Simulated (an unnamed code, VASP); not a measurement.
# Cross-check of In3As between VASP and the unnamed code, part 2 of 2

Wanted: the spread between two codes on one cell, functional and k mesh. The cell is generated by rule, not measured, and may not be a known phase. The cell is taken from a series of runs on this material, whose earlier steps may have relaxed, scaled, displaced or heated it; both programs get it as it stands.

VASP 6.6.1 and the unnamed code.

So far. Step 3 (VASP: single point, PBEsol, pair 1): The run ends at a pressure of -0.32 GPa, with forces up to 0.30 eV/Å. Step 5 (unnamed code: single point, PBEsol, pair 2): The run ends at a pressure of -0.38 GPa, with forces up to 0.50 eV/Å.

## 6. VASP: single point, PBEsol, pair 2

Level of this step: PBEsol; plane waves and PAW (As, In_d); invented cell (VASP).

The same cell, functional, mesh and smearing now go to VASP, with its own data sets.

INCAR reads:

```
SYSTEM = In3As
PREC = Accurate
ENCUT = 500
EDIFF = 1E-06
NELM = 120
ISMEAR = 1
SIGMA = 0.15
LREAL = .FALSE.
ALGO = Normal
GGA = PS
NBANDS = 54
LORBIT = 11
LWAVE = .FALSE.
LCHARG = .FALSE.
ISIF = 2
LASPH = .TRUE.
GGA_COMPAT = .FALSE.
KPAR = 2
```

POSCAR reads:

```
In3As
1.0
    0.0000000000     -3.6418882994     -3.6418882994
    0.0000000000      3.6418882994     -3.6418882994
    7.2837765988      0.0000000000      0.0000000000
As In
2 6
Direct
    0.5000000000      0.5000000000      0.5302041114
    0.0000000000      0.0000000000      0.9697958886
    0.0000000000      0.5000000000      0.7500000000
    0.5000000000      0.0000000000      0.2500000000
    0.0000000000      0.5000000000      0.2500000000
    0.5000000000      0.0000000000      0.7500000000
    0.5000000000      0.5000000000      0.0032479629
    0.0000000000      0.0000000000      0.4967520371
```

KPOINTS reads:

```
Automatic mesh
0
Gamma
6 6 4
0 0 0
```

The projector-augmented-wave data sets are As and In_d (PBE family, release 64).

On the command line:

```console
> mpirun -np 2 vasp_std
```

Numbers of over 12 decimals in the logs are rounded to 6 here.

The program printed:

```text
[banner, memory and clock lines left out]
running    2 mpi-ranks, on    1 nodes
[...]
[... a notice as in an earlier step ...]

 LDA part: xc-table for (Slater+PW92), standard interpolation
 POSCAR, INCAR and KPOINTS ok, starting setup
[...]
entering main loop
       N       E                     dE             d eps       ncg     rms          rms(c)
DAV:   1     0.917539263188E+03    0.91754E+03   -0.39813E+04  3240   0.210E+03
DAV:   2     0.964473238623E+02   -0.82109E+03   -0.80753E+03  3240   0.537E+02
DAV:   3    -0.201281485764E+02   -0.11658E+03   -0.11356E+03  3552   0.214E+02
DAV:   4    -0.275328083358E+02   -0.74047E+01   -0.73183E+01  3968   0.548E+01
[...]
DAV:  11    -0.273315429878E+02    0.11528E-04   -0.12765E-04  3702   0.118E-01    0.173E-02
DAV:  12    -0.273315417597E+02    0.12281E-05   -0.24249E-05  4490   0.683E-02    0.173E-02
DAV:  13    -0.273315420150E+02   -0.25523E-06   -0.39440E-06  2772   0.293E-02
   1 F= -.27331542E+02 E0= -.27327623E+02  d E =-.117577E-01
```

Hardware: 2 MPI ranks of Intel Xeon Platinum 8375C at 2.90GHz (Ice Lake), shared host.

Parts of OUTCAR (step 6):

```text
  Total        0.0961082     -0.6771617     -0.6771617      0.0000000      0.0000000      0.0000000
  in kB        0.7969505     -5.6151723     -5.6151723      0.0000000      0.0000000      0.0000000
  external PRESSURE =      -3.4777980 kB  Pullay stress =       0.0000000 kB

 POSITION                                       TOTAL-FORCE (eV/Angst)
 -----------------------------------------------------------------------------------
      3.86189      0.00000     -3.64189         0.493928      0.000000      0.000000
      7.06378      0.00000      0.00000        -0.493928     -0.000000     -0.000000
      5.46283      1.82094     -1.82094        -0.000000     -0.000000     -0.000000
      1.82094     -1.82094     -1.82094         0.000000     -0.000000      0.000000
      1.82094      1.82094     -1.82094         0.000000      0.000000     -0.000000
      5.46283     -1.82094     -1.82094        -0.000000      0.000000      0.000000
      0.02366      0.00000     -3.64189         0.051845      0.000000      0.000000
      3.61823      0.00000      0.00000        -0.051845      0.000000     -0.000000
 -----------------------------------------------------------------------------------
    total drift:                                0.000000      0.000000     -0.000000

  FREE ENERGIE OF THE ION-ELECTRON SYSTEM (eV)
  ---------------------------------------------------
  free  energy   TOTEN  =       -27.3315420150 eV

  energy  without entropy=      -27.3197843567  energy(sigma->0) =      -27.32762280

[... 2 parts as in an earlier step ...]

[... 1 further part left out ...]
[key lines of the parts left out:]
E-fermi :   7.2591
```

The run ends at a pressure of -0.35 GPa, with forces up to 0.49 eV/Å.

## 7. Side by side

What differs besides the data sets and the points named for the pairs above, as far as they apply: the data sets hold 108 valence electrons in the unnamed code (on its default PAW (the set named soft_2) files) and 88 in VASP. Total energies have different zeros and are not compared.

Both answers:

| quantity | unnamed code | VASP | difference |
| --- | --- | --- | --- |
| pressure (GPa) | -0.38 | -0.35 | -0.03 |

Forces (eV/Å; atoms numbered as in POSCAR):

| atom | unnamed code x, y, z | VASP x, y, z |
| --- | --- | --- |
| As1 | 0.499, 0.000, 0.000 | 0.494, 0.000, 0.000 |
| As2 | -0.499, 0.000, 0.000 | -0.494, 0.000, 0.000 |
| In3 | 0.000, 0.000, 0.000 | 0.000, 0.000, 0.000 |
| In4 | 0.000, 0.000, 0.000 | 0.000, 0.000, 0.000 |
| In5 | 0.000, 0.000, 0.000 | 0.000, 0.000, 0.000 |
| In6 | 0.000, 0.000, 0.000 | 0.000, 0.000, 0.000 |
| In7 | 0.050, 0.000, 0.000 | 0.052, 0.000, 0.000 |
| In8 | -0.050, 0.000, 0.000 | -0.052, 0.000, 0.000 |

The forces differ by 1.5 meV/Å r.m.s., which is 1.0 % of the r.m.s. force of 0.143 eV/Å (both taken over all components).

## 8. The unnamed code: single point, PBEsol, pair 3

A single point takes one fixed geometry, so differences don't come from the geometry; what else differs is listed under the comparison.

The cell is taken from a series of runs on this material, whose earlier steps may have relaxed, scaled, displaced or heated it; both programs get it as it stands.

input.yaml reads:

```yaml
crystal:
  lattice:
    - [0.0, -3.6418882994, -3.6418882994]
    - [0.0, 3.6418882994, -3.6418882994]
    - [7.2837765988, 0.0, 0.0]
  atoms:
    - { symbol: As, position: [0.5, 0.5, 0.543933253] }
    - { symbol: As, position: [0.0, 0.0, -0.043933253] }
    - { symbol: In, position: [0.0, 0.5, 0.75] }
    - { symbol: In, position: [0.5, 0.0, 0.25] }
    - { symbol: In, position: [1.0, 0.5, 0.25] }
    - { symbol: In, position: [0.5, 0.0, 0.75] }
    - { symbol: In, position: [0.5, 0.5, 0.0047243096] }
    - { symbol: In, position: [0.0, 0.0, 0.4952756904] }
kpoints:
  mp_grid: { grid: [6, 6, 4] }
hamiltonian:
  xc: pbesol
scf:
  occupations: { method: methfessel_paxton, width: 0.15 }
output:
  forces: true
  stress: true
  eigenvalues: true
```

On the command line:

```console
> dft run input.yaml --threads 4 --pin off --max-ram 7168MiB --backend cpu --events-out ev --progress --plain --runs-dir out
```

The program printed:

```text
[...]
Crystal: 8 atoms, lattice volume = 193.215 Å³
Basis set: ecut = 420 eV, 3785 PW (Γ), exchange–correlation on 72×72×100 points (8 copies of the dense FFT grid, shifted against one another)
Bands: 65, of which v1, the nominal top of the filled ones, is band 54 counted from 1 (53 counted from 0)
Symmetry: 16 space group operations
[...]
k-points: 30 of 144
[...]
k-point 0: bands = [... 50 lower, 8.7892, 8.9652, 10.3763, 10.3763, 10.5486, 11.1760, 11.5363, 11.5363, ... 7 higher]
  k-point 1: bands = [... 50 lower, 8.2514, 9.1629, 9.5956, 10.5503, 10.5503, 11.5346, 11.5620, 12.2452, ... 7 higher]
  k-point 2: bands = [... 50 lower, 7.7051, 7.7051, 10.1258, 10.7378, 10.7378, 10.7426, 12.2031, 12.2031, ... 7 higher]
  k-point 29: bands = [... 50 lower, 9.5371, 9.5371, 9.6007, 9.6007, 10.7625, 10.7625, 13.1395, 13.1395, ... 7 higher]
[key lines of the parts left out:]
SCF converged after 8 iterations
Free energy (F): -42777.808036 eV
Fermi energy:    10.648680 eV
P = ⅓ Tr σ = -0.3259 GPa (-3.259 kbar)
```

Wall time 11 s (4 threads of Arm Neoverse N1, shared host).

The run ends at a pressure of -0.33 GPa, with forces up to 0.61 eV/Å.

## 9. VASP: single point, PBEsol, pair 3

The same cell, functional, mesh and smearing now go to VASP, with its own data sets.

INCAR is that of step 6.

POSCAR reads:

```
In3As
1.0
    0.0000000000     -3.6418882994     -3.6418882994
    0.0000000000      3.6418882994     -3.6418882994
    7.2837765988      0.0000000000      0.0000000000
As In
2 6
Direct
    0.5000000000      0.5000000000      0.5439332530
    0.0000000000      0.0000000000      0.9560667470
    0.0000000000      0.5000000000      0.7500000000
    0.5000000000      0.0000000000      0.2500000000
    0.0000000000      0.5000000000      0.2500000000
    0.5000000000      0.0000000000      0.7500000000
    0.5000000000      0.5000000000      0.0047243096
    0.0000000000      0.0000000000      0.4952756904
```

KPOINTS is that of step 6.

On the command line:

```console
> mpirun -np 2 vasp_std
```

The program printed:

```text
[... set-up lines as in an earlier step ...]
 entering main loop
       N       E                     dE             d eps       ncg     rms          rms(c)
DAV:   1     0.917676437843E+03    0.91768E+03   -0.39715E+04  3240   0.210E+03
DAV:   2     0.960588701116E+02   -0.82162E+03   -0.80792E+03  3240   0.537E+02
DAV:   3    -0.203923037491E+02   -0.11645E+03   -0.11357E+03  3554   0.214E+02
DAV:   4    -0.276599293004E+02   -0.72676E+01   -0.71858E+01  3936   0.548E+01
[...]
DAV:  11    -0.274459454329E+02    0.21718E-05   -0.16564E-04  3840   0.127E-01    0.166E-02
DAV:  12    -0.274459421377E+02    0.32953E-05   -0.29086E-05  4578   0.587E-02    0.154E-02
DAV:  13    -0.274459421970E+02   -0.59366E-07   -0.20277E-06  2068   0.224E-02
   1 F= -.27445942E+02 E0= -.27444336E+02  d E =-.481996E-02
```

OUTCAR, selected parts (step 9):

```text
  Total       -0.2487859     -0.4018082     -0.4018082      0.0000000      0.0000000      0.0000000
  in kB       -2.0629869     -3.3318813     -3.3318813      0.0000000      0.0000000      0.0000000
  external PRESSURE =      -2.9089165 kB  Pullay stress =       0.0000000 kB

 POSITION                                       TOTAL-FORCE (eV/Angst)
 -----------------------------------------------------------------------------------
      3.96189      0.00000     -3.64189         0.600787      0.000000      0.000000
      6.96378      0.00000      0.00000        -0.600787     -0.000000     -0.000000
      5.46283      1.82094     -1.82094        -0.000000     -0.000000      0.000000
      1.82094     -1.82094     -1.82094        -0.000000      0.000000     -0.000000
      1.82094      1.82094     -1.82094        -0.000000      0.000000      0.000000
      5.46283     -1.82094     -1.82094        -0.000000      0.000000     -0.000000
      0.03441      0.00000     -3.64189         0.084505     -0.000000      0.000000
      3.60748      0.00000      0.00000        -0.084505     -0.000000      0.000000
 -----------------------------------------------------------------------------------
    total drift:                                0.000000      0.000000      0.000000

  FREE ENERGIE OF THE ION-ELECTRON SYSTEM (eV)
  ---------------------------------------------------
  free  energy   TOTEN  =       -27.4459421970 eV

  energy  without entropy=      -27.4411222407  energy(sigma->0) =      -27.44433554

[... 2 parts as in an earlier step ...]

[... 1 further part left out ...]
[key lines of the parts left out:]
E-fermi :   7.2490
```

The run ends at a pressure of -0.29 GPa, with forces up to 0.60 eV/Å.

## 10. Differences

What differs besides the data sets and the points named for the pairs above, as far as they apply: the data sets hold 108 valence electrons in the unnamed code (on its default PAW (the set named soft_2) files) and 88 in VASP. Total energies have different zeros and are not compared.

Both answers:

| quantity | unnamed code | VASP | difference |
| --- | --- | --- | --- |
| pressure (GPa) | -0.33 | -0.29 | -0.04 |

Forces (eV/Å; atoms numbered as in POSCAR):

| atom | unnamed code x, y, z | VASP x, y, z |
| --- | --- | --- |
| As1 | 0.608, 0.000, 0.000 | 0.601, 0.000, 0.000 |
| As2 | -0.608, 0.000, 0.000 | -0.601, 0.000, 0.000 |
| In3 | 0.000, 0.000, 0.000 | 0.000, 0.000, 0.000 |
| In4 | 0.000, 0.000, 0.000 | 0.000, 0.000, 0.000 |
| In5 | 0.000, 0.000, 0.000 | 0.000, 0.000, 0.000 |
| In6 | 0.000, 0.000, 0.000 | 0.000, 0.000, 0.000 |
| In7 | 0.083, 0.000, 0.000 | 0.085, 0.000, 0.000 |
| In8 | -0.083, 0.000, 0.000 | -0.085, 0.000, 0.000 |

The forces differ by 2.2 meV/Å r.m.s., which is 1.3 % of the r.m.s. force of 0.175 eV/Å (both taken over all components).

## 11. What came out

```json
{"r.m.s. force difference (single point, PBEsol, pair 1)": "0.97 meV/Å", "r.m.s. force difference (single point, PBEsol, pair 2)": "1.5 meV/Å", "r.m.s. force difference (single point, PBEsol, pair 3)": "2.2 meV/Å"}
```

In words: The r.m.s. force difference is 2.2 meV/Å (single point, PBEsol, pair 3), within the 12 meV/Å picked in this series as the mark of a large difference. The data sets hold unlike numbers of valence electrons (108 in the unnamed code and 88 in VASP), so part of the differences may come from the potentials. 5 further pairs of this series are not shown here. Such differences can come from data sets, numerical settings and the points named under the comparisons, not from the functional's error against experiment.

[Lines on the potential files, build, host, timing and source positions are cut from VASP's logs without a mark.]

[Logs are printed without paths, hosts, clocks, repeated set-up lines and the standing remarks that a program may print on its own settings, such as how far it seeks lower states.]

[Hosts, paths, dates, database ids (printed as entryN), source tags and the programs' standing remarks are cut or masked in the printed files.]

[VASP runs that did not converge can be left out without a line of their own.]
